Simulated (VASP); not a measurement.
Input:

```
CELL_PARAMETERS angstrom
      0.00000     3.26651     3.25270
      3.25905     0.00000     3.25270
      3.25905     3.26651     0.00000
ATOMIC_POSITIONS crystal
  Sn 0.00000 0.00000 0.00000
  Sn 0.23661 0.26339 0.26339
```
Cell charge +0.1.

The numbers are results of PBE GGA, VASP's PBE PAW potentials (set 64) (plane waves; VASP 6.6.1), not measurements. Settings: NELECT = 27.9, 400 eV cut-off, 6×6×6 Γ-centred mesh, Gaussian smearing of 0.050 eV, potentials Sn_d.

The cell is charged, with a uniform compensating background, so its total energy depends on the zero chosen for the average potential and can't be compared directly with a neutral cell's. Unless said otherwise, spin-orbit coupling is left out, though it shifts the bands of the heavy elements here.

Q: Predict the energy per atom (σ→0), largest force, band gap (on the k-mesh) with the smallest direct gap where there is one.

A: 
```
Quantity                                                     Value
------------------------  ----------------------------------------
band gap (on the k-mesh)  none (metal, semimetal or under 0.01 eV)
energy per atom (σ→0)                               -4.063 eV/atom
largest force                                           0.572 eV/Å
```

The compound is Sn in the diamond structure, grey tin, stable below 13 °C. The cell was not relaxed at this level, atoms are displaced from their ideal sites. The run is one of a series of settings (NELECT = 27.9 against the base run), some of them coarse on purpose.
